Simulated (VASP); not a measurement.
A run of VASP 6.6.1 is set up as follows.

File INCAR:

```
  PREC = Accurate
  ENCUT = 520
  EDIFF = 1E-7
  ISMEAR = 1
  SIGMA = 0.15
  LREAL = Auto
  LASPH = T
  NELM = 100
  ALGO = Fast
  ISIF = 2
  LWAVE = F
  LCHARG = F
  GGA = PE
  NBANDS = 66
```

KPOINTS

```
regular mesh
0
Gamma
  2 2 3
```

POSCAR

```
Li4Cd2Sn2S7
1.0
    7.9350020000     -0.0087020000     -0.0015940000
   -0.0076230000      6.9604070000     -0.0094040000
   -0.0013000000     -0.0087560000      6.4587690000
Sn Cd S Li
2 2 7 4
Direct
    0.5029489235      0.1397296868      0.8111955573
   -0.0113641043      0.8243697927      0.3235685096
    0.5012306789      0.8490233307      0.2648726370
    0.0240412752      0.1622890156      0.7664907179
    0.4912535957      0.2311147779      0.2072897268
    1.0215928285      0.8042161366      0.6873830396
    1.0144434815      0.1465000639      0.1994498812
    0.2573454986      0.3764676123      0.6547948239
    0.2574090707      0.6755574400      0.2013202906
    0.7496202836      0.2971648675      0.6770475044
    0.7492499445      0.6472820779      0.2189050801
    0.2300287957      0.3319057045      0.2667974202
    0.2855408886      0.6852550725      0.7829404165
    0.7259372975      0.3313512579      0.3477054484
    0.7132425092      0.7224586345      0.8649497930
```

Potentials or basis: VASP PAW PBE potentials, release 64 (Sn_d, Cd, S, Li_sv).

The run is started by

```sh
$ cat potpaw_PBE.64/Sn_d/POTCAR potpaw_PBE.64/Cd/POTCAR potpaw_PBE.64/S/POTCAR potpaw_PBE.64/Li_sv/POTCAR > POTCAR
$ mpirun -np 1 vasp_std > vasp.out
```

Predict the largest force.

2.160 eV/Å.

What does it give for the band gap on the k mesh?

1.27 eV, indirect (least direct gap 1.42 eV).

Forces on the atoms (eV/Å):
```
Sn  -1.049 -0.183  0.119
Sn   1.521  0.850 -0.337
Cd   0.416  2.090  0.351
Cd   0.297  0.033  0.629
S    0.135 -1.430 -0.995
S   -0.637 -0.027  0.678
S   -1.248 -0.325 -0.493
S    1.045 -0.901  0.570
S   -1.625 -0.892 -0.681
S   -0.190  1.061  0.832
S   -0.088 -0.305 -0.438
Li   0.312  0.457  0.571
Li  -0.193 -0.016  0.361
Li   0.709 -0.145 -0.655
Li   0.596 -0.268 -0.512
```

Caveat: the k mesh is coarse (spacing up to 0.45 Å⁻¹), so the values aren't converged; spin-orbit coupling is left out, which moves the levels of the heavy elements.

Cost: the PBE single point behind this (15 atoms in its input) needed 27 min on one MPI rank of Intel Xeon Platinum 8259CL (Skylake/Cascade Lake). The host was shared with other jobs, which can slow a run.
